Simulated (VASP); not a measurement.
BeO (wurtzite): the cohesive energy from VASP (plane waves, PAW) at several levels of theory. Atoms are spin-polarised in a large box without symmetry, with the spin fixed by Hund's rule, and may not be in the lowest state of each functional; no zero-point energy is added.

| level | cohesive energy (eV/atom) | error against measurement |
|---|---|---|
| LDA | 7.15 | +15.5 % |
| PBE | 6.14 | -0.8 % |
| PBEsol | 6.48 | +4.7 % |

Measured: 6.19 eV/atom at 0 K (as given by CRC Handbook of Chemistry and Physics, Standard Thermodynamic Properties of Chemical Substances; atomisation enthalpy at 298 K (6.129) less the gas atoms' H298-H0 (0.067), plus the solid's thermal (0.015) and zero-point (0.112) energy from a Debye model with theta = 1156 K fitted to S(298) = 13.8 J/(mol K); atoms in their measured spin-orbit ground levels; the uncertainty is an estimate of this correction alone).

The cell of the LDA run:

```cif
data_Be2O2
_chemical_formula_sum 'Be2 O2'
_space_group_name_H-M_alt 'P63mc'
_space_group_IT_number 186
_space_group_name_Hall 'P 6c -2c'
_cell_length_a 2.66784
_cell_length_b 2.66784
_cell_length_c 4.33347
_cell_angle_alpha 90.000
_cell_angle_beta 90.000
_cell_angle_gamma 120.000
loop_
_atom_site_label
_atom_site_type_symbol
_atom_site_symmetry_multiplicity
_atom_site_Wyckoff_symbol
_atom_site_fract_x
_atom_site_fract_y
_atom_site_fract_z
_atom_site_occupancy
Be1 Be 2 b 0.33333 0.66667 0.00018 1
O1 O 2 b 0.33333 0.66667 0.37782 1
```

Only levels that ran to the end are used. Left out are those held back, those with too coarse a band path, GW runs whose mesh misses a band edge, hybrids' fits of cells that aren't cubic and levels without matching references; a question may draw on a part of the rest.
